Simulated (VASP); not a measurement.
Calculation: PBE GGA, VASP's PBE PAW potentials (set 64) (plane waves; VASP).

Input for VASP

### INCAR
```
! general
SYSTEM   =  VN
PREC     =  Accurate
ENCUT    =  520
LREAL    =  .FALSE.
LASPH    =  .TRUE.

! electronic loop
EDIFF    =  1E-7
NELM     =  100
ALGO     =  Normal
LMAXMIX  =  4

! smearing
ISMEAR   =  1
SIGMA    =  0.1

! functional
GGA      =  PE

! ions
ISIF     =  2

! output
LWAVE    =  .FALSE.
LCHARG   =  .FALSE.
```

POSCAR:
```
VN
1
    0.0000000000     2.0600441774     2.0600441774
    2.0600441774     0.0000000000     2.0600441774
    2.0600441774     2.0600441774     0.0000000000
V N
1 1
Direct
  0.0000000000   0.0000000000   0.0000000000
  0.5000000000   0.5000000000   0.5000000000
```

**KPOINTS**
```
Automatic mesh
0
Gamma
15 15 15
0 0 0
```

POTCAR, in this order: V_sv N (PBE.64 set). Program: vasp_std.

Output

### OUTCAR
```
 ion  position               nearest neighbor table
   1  0.000  0.000  0.000-   2 2.06   2 2.06   2 2.06   2 2.06   2 2.06   2 2.06
   2  0.500  0.500  0.500-   1 2.06   1 2.06   1 2.06   1 2.06   1 2.06   1 2.06
  LATTYP: Found a face centered cubic cell.
 ALAT       =     4.1200883548
 Subroutine PRICEL returns:
 Original cell was already a primitive cell.
 Subroutine GETGRP returns: Found 48 space group operations
The static configuration has the point symmetry O_h .
The dynamic configuration has the point symmetry O_h .
 Subroutine INISYM returns: Found 48 space group operations
 Subroutine IBZKPT returns following result:
 Found    120 irreducible k-points:

 Following reciprocal coordinates:
            Coordinates               Weight
  0.000000  0.000000  0.000000      1.000000
  0.066667  0.000000  0.000000      8.000000
  0.133333  0.000000  0.000000      8.000000
  0.200000  0.000000  0.000000      8.000000
  0.266667  0.000000  0.000000      8.000000
  0.333333  0.000000  0.000000      8.000000
  0.400000  0.000000  0.000000      8.000000
  0.466667  0.000000  0.000000      8.000000
  0.066667  0.066667  0.000000      6.000000
...
```

OSZICAR:
```
       N       E                     dE             d eps       ncg     rms          rms(c)
DAV:   1     0.148328764965E+03    0.14833E+03   -0.10096E+04  3128   0.157E+03
DAV:   2    -0.170606315917E+02   -0.16539E+03   -0.16044E+03  3415   0.426E+02
DAV:   3    -0.245500643526E+02   -0.74894E+01   -0.73967E+01  3391   0.934E+01
DAV:   4    -0.246530145602E+02   -0.10295E+00   -0.10280E+00  3625   0.107E+01
DAV:   5    -0.246543715005E+02   -0.13569E-02   -0.13567E-02  3446   0.108E+00    0.300E+01
DAV:   6    -0.204725483270E+02    0.41818E+01   -0.32929E+01  3930   0.733E+01    0.990E+00
DAV:   7    -0.194513760158E+02    0.10212E+01   -0.86094E+00  3621   0.372E+01    0.972E+00
DAV:   8    -0.193226771872E+02    0.12870E+00   -0.83677E-01  3355   0.138E+01    0.131E+00
DAV:   9    -0.193017405806E+02    0.20937E-01   -0.58518E-02  3454   0.361E+00    0.354E-01
DAV:  10    -0.193007411112E+02    0.99947E-03   -0.52201E-03  3357   0.941E-01    0.320E-01
DAV:  11    -0.193004642135E+02    0.27690E-03   -0.17962E-03  3175   0.575E-01    0.129E-01
DAV:  12    -0.193004525953E+02    0.11618E-04   -0.37402E-04  3155   0.272E-01    0.622E-02
DAV:  13    -0.193004395573E+02    0.13038E-04   -0.43621E-05  3145   0.960E-02    0.833E-03
DAV:  14    -0.193004394536E+02    0.10372E-06   -0.10501E-06  3497   0.126E-02    0.207E-03
DAV:  15    -0.193004394598E+02   -0.61927E-08   -0.10156E-07  1610   0.512E-03
   1 F= -.19300439E+02 E0= -.19300015E+02  d E =-.127440E-02
```

### OUTCAR
```
------------------------ aborting loop because EDIFF is reached ----------------------------------------
  FORCE on cell =-STRESS in cart. coord.  units (eV):
  Direction    XX          YY          ZZ          XY          YZ          ZX
  --------------------------------------------------------------------------------------
  Total       -0.0039113     -0.0039113     -0.0039113      0.0000000      0.0000000      0.0000000
  in kB       -0.3583992     -0.3583992     -0.3583992      0.0000000      0.0000000      0.0000000
  external PRESSURE =      -0.3583992 kB  Pullay stress =       0.0000000 kB
  volume of cell :       17.48
      direct lattice vectors                 reciprocal lattice vectors
     0.000000000  2.060044177  2.060044177    -0.242713242  0.242713242  0.242713242
     2.060044177  0.000000000  2.060044177     0.242713242 -0.242713242  0.242713242
     2.060044177  2.060044177  0.000000000     0.242713242  0.242713242 -0.242713242
  FREE ENERGIE OF THE ION-ELECTRON SYSTEM (eV)
  ---------------------------------------------------
  free  energy   TOTEN  =       -19.3004394598 eV

  energy  without entropy=      -19.2991650644  energy(sigma->0) =      -19.30001466
```
(Selected blocks of OUTCAR.)

**OUTCAR**
```
 val. band max:       11.9502999056   @ k =  -0.4000   0.2667   0.1333

 cond. band min:      11.9578505207   @ k =  -0.3333   0.3333   0.1333


 Fermi energy:        11.9559657164

 k-point     1 :       0.0000    0.0000    0.0000
  band No.  band energies     occupation
      1     -53.4595      2.00000
      2     -27.0923      2.00000
      3     -27.0923      2.00000
      4     -27.0923      2.00000
      5      -5.9966      2.00000
      6       9.7486      2.00000
      7       9.7486      2.00000
      8       9.7486      2.00000
      9      10.4405      2.00000
     10      10.4405      2.00000
     11      10.4405      2.00000
     12      11.5061      2.00000
     13      11.5061      2.00000

 k-point     2 :       0.0667    0.0000    0.0000
  band No.  band energies     occupation
      1     -53.4564      2.00000
      2     -27.1146      2.00000
      3     -27.0946      2.00000
      4     -27.0946      2.00000
      5      -5.9058      2.00000
      6       9.0910      2.00000
      7       9.2242      2.00000
      8       9.2242      2.00000
      9      10.5883      2.00000
     10      10.5883      2.00000
     11      10.8440      2.00000
     12      12.0201      0.12489
     13      12.0201      0.12489

 k-point     3 :       0.1333    0.0000    0.0000
  band No.  band energies     occupation
      1     -53.4474      2.00000
      2     -27.1766      2.00000
      3     -27.1003      2.00000
      4     -27.1003      2.00000
      5      -5.6408      2.00000
      6       7.9913      2.00000
      7       8.3947      2.00000
      8       8.3947      2.00000
      9      10.8317      2.00000
     10      10.8317      2.00000
     11      11.2899      2.00000
     12      13.0031     -0.00000
     13      13.0031     -0.00000

 k-point     4 :       0.2000    0.0000    0.0000
  band No.  band energies     occupation
      1     -53.4342      2.00000
      2     -27.2670      2.00000
      3     -27.1088      2.00000
...
```

The compound is VN in the rock salt structure, which distorts at low temperature. It was relaxed first. The run is not spin-polarised, so no magnetic state was tried. VASP warned that the highest band is occupied, so more bands are needed.
